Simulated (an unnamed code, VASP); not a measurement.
**YP: VASP beside the unnamed code**

One calculation is typed for both programs; each brings its own data sets. How far apart do they land? The cell is generated by rule, not measured, and may not be a known phase. The cell is taken from a series of runs on this material, whose earlier steps may have relaxed, scaled, displaced or heated it; both programs get it as it stands.

Program: the unnamed code. Level of theory: plane waves, with VASP 6.6.1 beside it; PBEsol. Results are calculated unless marked as measured.

The structure was built from a prototype and need not be the compound's stable phase.

## Step 1: Starting point

The structure is cubic, space group F-43m (No. 216). Conventional cell: a = 6.223 Å, b = 6.223 Å, c = 6.223 Å, α = 90.00°, β = 90.00°, γ = 90.00°. Nearest to Y lie 4 P at 2.69 Å. P has 4 Y at 2.69 Å nearest. Farther neighbours are not listed.

## Step 2: unnamed code: zone-centre phonons, PBEsol

Unnamed-code runs on norm-conserving files, of PseudoDojo where its log says so.

Second derivatives magnify differences that forces hide, and they need a tight electronic threshold.

input.yaml

```yaml
crystal:
  lattice:
    - [0.0, 3.1113865212, 3.1113865212]
    - [3.1113865212, 0.0, 3.1113865212]
    - [3.1113865212, 3.1113865212, 0.0]
  atoms:
    - { symbol: "Y", position: [0.0, 0.0, 0.0] }
    - { symbol: P, position: [0.25, 0.25, 0.25] }
kpoints:
  mp_grid: { grid: [8, 8, 8] }
hamiltonian:
  xc: pbesol
  pseudopotentials: { kind: nc }
scf:
  occupations: { method: fixed }
output:
  eigenvalues: true
phonons:
  method: dfpt
  qmesh: [4, 4, 4]
  temperatures: { t_max: 1000, t_step: 50 }
  qpath:
    path:
      - [[0.0, 0.0, 0.0], [-0.5, -0.5, 0.0], [-0.375, -0.375, 0.25]]
      - [[-0.375, 0.0, 0.375], [0.0, 0.0, 0.0], [0.0, 0.0, 0.5], [-0.5, -0.25, 0.25], [-0.5, -0.5, 0.0]]
    npoints: 10
  non_analytic_term:
    high_frequency_dielectric_tensor: [[7.3313, 0.0, 0.0], [0.0, 7.3313, 0.0], [0.0, 0.0, 7.3313]]
    born_effective_charges:
      - { species: "Y", tensor: [[2.8775, 0.0, 0.0], [0.0, 2.8775, 0.0], [0.0, 0.0, 2.8775]] }
      - { species: P, tensor: [[-2.8775, 0.0, 0.0], [0.0, -2.8775, 0.0], [0.0, 0.0, -2.8775]] }
    source: "zone-centre run at this cell"
```

Command:

```bash
$ dft run input.yaml --threads 4 --pin off --max-ram 7168MiB --backend cpu --events-out ev --progress --plain --runs-dir out
```

Numbers of over 12 decimals in the logs are rounded to 6 here.

The program printed:

```text
Warning: phonons: the dynamical matrix that this run interpolates holds no multipole term above the dipole-dipole one, and a site of this crystal is no centre of inversion, so its interpolated transverse optical and acoustic branches and sound speeds can stay off near Gamma, and the density of states and the thermodynamics with them. What a run solves at a wave vector of phonons.qpoints, Gamma apart, where the deck admits one, is free of this, and under fd what a larger phonons.supercell samples
Engine: dft, aarch64-unknown-linux-gnu
Pseudopotentials: kind: nc
Pseudopotential: Y, nc, valence charge 11, recommended cutoff 979.609905 eV (normal), Y.nc.paw (PseudoDojo's, or run here from an input of PseudoDojo's: the run reads no file of this project's for it)
Pseudopotential: P, nc, valence charge 5, recommended cutoff 598.650497 eV (normal), P.nc.paw (PseudoDojo's, or run here from an input of PseudoDojo's: the run reads no file of this project's for it)
Functional definition: PBEsol
  exchange = pbesol_x
  correlation = pbesol_c
Crystal: 2 atoms, lattice volume = 60.241 Å³
Basis set: ecut = 979.609905 eV, 4279 PW (Γ), exchange–correlation on 90×90×90 points (8 copies of the dense FFT grid, shifted against one another)
Bands: 12, of which v1, the nominal top of the filled ones, is band 8 counted from 1 (7 counted from 0)
Symmetry: 24 space group operations
k-points: 29 of 512 (time reversal used)
Non-local potential: Y, projectors of the file, l = 0: 2, l = 1: 2, l = 2: 2
Non-local potential: P, projectors of the file, l = 0: 2, l = 1: 2, l = 2: 2
Initial density: superposition of atomic densities (chi_scale 0.1, normalization cell, long waves kept (reshape's long-wave potential 0.00 eV rms))
Initial wavefunctions: pseudopotential atomic-orbital guess
Functional: x = pbesol(κ = 0.804, μ = 0.123457), c = pbesol(β = 0.046)
SCF iter   1: F=—  HF=-1300.532003 eV  |F-HF|=—  |Δ(HF+E_count)|=         —  Δρ=3.44e-2  dr2=1.41e0  ethr=3.10e-3  ⟨swp⟩=5.0  Hψ=2004  notcnv=0  defer=53
preconditioner: auto → none  [insulator: Δε(μ)=2.204 eV  Ē_g=6.996 eV  n_scr=14 (ndim 8)  ℏωp=13.5 eV  f_vac=0.000  ε∞_Penn≈4.7]
SCF iter   2: F=—  HF=-1300.183256 eV  |F-HF|=—  |Δ(HF+E_count)|=   3.49e-1  Δρ=1.58e-2  dr2=1.54e-1  ethr=3.10e-3  ⟨swp⟩=3.0  Hψ=833  notcnv=0  defer=50
SCF iter   3: F=—  HF=-1300.154029 eV  |F-HF|=—  |Δ(HF+E_count)|=   2.92e-2  Δρ=6.38e-3  dr2=2.61e-2  ethr=9.63e-4  ⟨swp⟩=2.8  Hψ=551  notcnv=0  defer=56
SCF iter   4: F=—  HF=-1300.153596 eV  |F-HF|=—  |Δ(HF+E_count)|=   4.33e-4  Δρ=2.88e-3  dr2=5.35e-3  ethr=1.63e-4  ⟨swp⟩=2.1  Hψ=415  notcnv=0  defer=56
SCF iter   5: F=—  HF=-1300.153503 eV  |F-HF|=—  |Δ(HF+E_count)|=   9.29e-5  Δρ=6.18e-4  dr2=2.54e-4  ethr=3.35e-5  ⟨swp⟩=2.7  Hψ=484  notcnv=0  defer=56
SCF iter   6: F=—  HF=-1300.153525 eV  |F-HF|=—  |Δ(HF+E_count)|=   2.20e-5  Δρ=7.42e-5  dr2=3.39e-6  ethr=1.59e-6  ⟨swp⟩=2.3  Hψ=465  notcnv=0  defer=56
SCF iter   7: F=—  HF=-1300.153525 eV  |F-HF|=—  |Δ(HF+E_count)|=   8.71e-9  Δρ=1.02e-5  dr2=2.65e-8  ethr=2.12e-8  ⟨swp⟩=2.2  Hψ=574  notcnv=0  defer=18
SCF iter   8: F=—  HF=-1300.153488 eV  |F-HF|=—  |Δ(HF+E_count)|=   3.75e-5  Δρ=1.28e-6  dr2=3.88e-10  ethr=1.65e-10  ⟨swp⟩=2.7  Hψ=555  notcnv=0  defer=1
SCF iter   9: F=-1300.153488 eV  HF=-1300.153488 eV  |F-HF|=3.18e-12  |Δ(HF+E_count)|=  2.00e-11  Δρ=1.16e-7  dr2=5.15e-12  ethr=1.00e-12  ⟨swp⟩=8.1  Hψ=2801  notcnv=0
SCF 1 converged in 9 iterations: F = -1300.153488 eV  dr2 = 5.15e-12
NSCF: frozen V_eff on 29 k-points
NSCF: frozen V_eff on 59 k-points
DFPT response loops at q = (0, 0, 0) (fractional): preconditioner auto → none (the input reference at scf.mixing.eps_inf says where Resta's filter doesn't serve); β = 0.50; Broyden in place of MSR1
NSCF: frozen V_eff on 576 k-points
DFPT response loops at q = (0, 0, 0.25) (fractional): preconditioner auto → Resta (q_TF=auto, 2.187 Å⁻¹)  ε∞=6.3 (no band partly filled); β = 1.00, the filter's whole step (`scf.mixing.beta` (0.50) is not read by the response loops at its default; to damp them type it under 1.00, their step now; it binds the ground state too); Broyden in place of MSR1
NSCF: frozen V_eff on 300 k-points
DFPT response loops at q = (0, 0, -0.5) (fractional): mixed as the last ones told, above
NSCF: frozen V_eff on 328 k-points
DFPT response loops at q = (0, 0.25, 0.25) (fractional): preconditioner auto → none (the input reference at scf.mixing.eps_inf says where Resta's filter doesn't serve); β = 0.50; Broyden in place of MSR1
NSCF: frozen V_eff on 1024 k-points
DFPT response loops at q = (0, 0.25, -0.5) (fractional): preconditioner auto → Resta (q_TF=auto, 2.187 Å⁻¹)  ε∞=6.3 (no band partly filled); β = 1.00, the filter's whole step (`scf.mixing.beta` (0.50) is not read by the response loops at its default; to damp them type it under 1.00, their step now; it binds the ground state too); Broyden in place of MSR1
NSCF: frozen V_eff on 576 k-points
DFPT response loops at q = (0, 0.25, -0.25) (fractional): mixed as the last ones told, above
NSCF: frozen V_eff on 190 k-points
DFPT response loops at q = (0, -0.5, -0.5) (fractional): mixed as the last ones told, above
NSCF: frozen V_eff on 328 k-points
DFPT response loops at q = (0.25, -0.5, -0.25) (fractional): mixed as the last ones told, above
SCF converged after 9 iterations
Free energy (F): -1300.153488 eV
Harris-Foulkes:  -1300.153488 eV  (|F-HF|=3.18e-12)
Internal energy: -1300.153488 eV  (E = F + TS)
E sigma→0 (E₀):  -1300.153488 eV
Fermi energy:    5.385268 eV
--- Per-component energies (eV) ---
  E_band       = -146.836838
  E_kinetic    = 381.367044
  E_local      = -936.418737  (includes V_loc(G=0)·N_el)
  E_nonlocal   = 144.436060
  E_hartree    = 257.639450
  E_xc         = -270.621794
  E_vxc        = -251.500137  (∫ρ·V_xc dr)
  E_ewald      = -876.555512
  E_smearing   = -0.000000  (= −TS)
  E_closure    = 0.000000  (closes the sum)
  Σ components = -1300.153488   (vs F -1300.153488, Δ=0.00e0)
--- Band table (eV; the first three rows and the last of 29) ---
  k-point 0: bands = [... 4 lower, -3.2486, 4.5060, 4.5060, 4.5060, 8.3134, 8.7703, 8.7703, 12.4066]
  k-point 1: bands = [... 4 lower, -3.1510, 4.2549, 4.5651, 4.5651, 8.6708, 8.6708, 8.8488, 12.0415]
  k-point 2: bands = [... 4 lower, -2.9118, 3.8594, 4.6939, 4.6939, 8.6115, 8.6115, 9.7050, 11.3013]
  k-point 28: bands = [... 4 lower, -2.3404, 4.0320, 4.2842, 5.3515, 6.9380, 8.5791, 9.6975, 10.3039]
--- Phonons (Γ-DFPT): 2 representative perturbations + reference (Σ response iterations 5) ---
  ASR residual: 1.875e-5 → 0.000e0 eV/Å²; symmetrization residual: 1.231e-6 eV/Å²
  ASR residual per site (eV/Å²): 1.87e-5 4.59e-6
  Γ frequencies (cm⁻¹): 0.00 0.00 0.00 281.70 281.70 281.70
--- Phonons (arbitrary-q DFPT): 8 irreducible q on the 4×4×4 mesh ---
  q = [0.0000, 0.0000, 0.0000] (star 1, of the zone-centre solve; hermiticity 3.67e-7, symmetrization 2.38e-15): -0.00 0.00 0.00 281.70 281.70 281.70
  q = [0.0000, 0.0000, 0.2500] (star 8, 2 solved perturbations on 288 of 512 k-point pairs; hermiticity 2.69e-7, symmetrization 1.25e-13, the responses' own estimated error 1.2e-4 eV/Å²): 28.53 28.53 107.98 277.87 277.87 326.32
  q = [0.0000, 0.0000, -0.5000] (star 4, 2 solved perturbations on 150 of 512 k-point pairs; hermiticity 9.25e-8, symmetrization 1.25e-13, the responses' own estimated error 1.2e-4 eV/Å²): 41.90 41.90 171.74 274.10 274.10 294.34
  q = [0.0000, 0.2500, 0.2500] (star 6, 4 solved perturbations in 528 linear systems a pass and spin channel, the states on 164 of 512 k-point pairs; hermiticity 1.48e-7, symmetrization 3.05e-14, the responses' own estimated error 1.2e-4 eV/Å²): 49.05 49.05 113.85 272.75 272.75 326.00
  q = [0.0000, 0.2500, -0.5000] (star 24, 4 solved perturbations in 1600 linear systems a pass and spin channel, the states on 512 of 512 k-point pairs; hermiticity 1.55e-7, symmetrization 3.29e-14, the responses' own estimated error 1.3e-4 eV/Å²): 61.59 89.61 164.39 267.75 269.43 293.72
  q = [0.0000, 0.2500, -0.2500] (star 12, 4 solved perturbations in 904 linear systems a pass and spin channel, the states on 288 of 512 k-point pairs; hermiticity 1.95e-7, symmetrization 7.77e-14, the responses' own estimated error 1.2e-4 eV/Å²): 46.40 89.74 146.07 272.48 272.86 301.23
  q = [0.0000, -0.5000, -0.5000] (star 3, 4 solved perturbations in 308 linear systems a pass and spin channel, the states on 95 of 512 k-point pairs; hermiticity 3.58e-8, symmetrization 2.83e-14, the responses' own estimated error 1.3e-4 eV/Å²): 75.41 75.41 187.19 262.13 262.13 288.25
  q = [0.2500, -0.5000, -0.2500] (star 6, 4 solved perturbations in 502 linear systems a pass and spin channel, the states on 164 of 512 k-point pairs; hermiticity 1.01e-7, symmetrization 1.33e-13, the responses' own estimated error 1.2e-4 eV/Å²): 90.16 99.90 172.47 261.39 271.62 280.18
  sum rule: each row above includes the acoustic sum rule's correction from the zone centre's row sums; it moved no ω² by more than (0.24 cm⁻¹)²
  mesh force constants: q→R imaginary residual 1.92e-18; ASR residual 1.875e-5 → 0.000e0 eV/Å²; symmetrization residual 5.329e-15 eV/Å²
  interpolated dispersion: 63 rows × 6 modes
  density of states and harmonic sums: on the 20×20×20 q-mesh, interpolated from the force constants of a 4×4×4 supercell (with the dipole–dipole term of supplied tensors)
  largest difference from the sums on the solved wave vectors: F 1.12e-2 eV, S 1.51e-5 and C_V 3.83e-6 eV/K
  zero-point energy: 0.069608 eV/cell   skipped modes (ω ≤ 0): 5, of them read as no rigid motion or as one in doubt: 2 (2.000e-3 modes/cell left out, lowest -0.60 cm⁻¹)   left out of the sums: 3.96e-4 of the cell's modes: C_V's classical limit lies that fraction below 3 k_B per atom; for a crystal, a wire or a layer, F and S can be off by more, and a phonons.interpolated_qmesh denser along its periods is the remedy for the sampling
```

Run time: 2.7 min. Hardware: 4 threads of Arm Neoverse V1, shared host; peak memory 2.4 GiB.

[end of part 1 of 2]

[Lines on the potential files, build, host, timing and source positions are cut from VASP's logs without a mark.]

[Logs are printed without paths, hosts, clocks, repeated set-up lines and the standing remarks that a program may print on its own settings, such as how far it seeks lower states.]

[Hosts, paths, dates, database ids (printed as entryN), source tags and the programs' standing remarks are cut or masked in the printed files.]

[VASP runs that did not converge can be left out without a line of their own.]
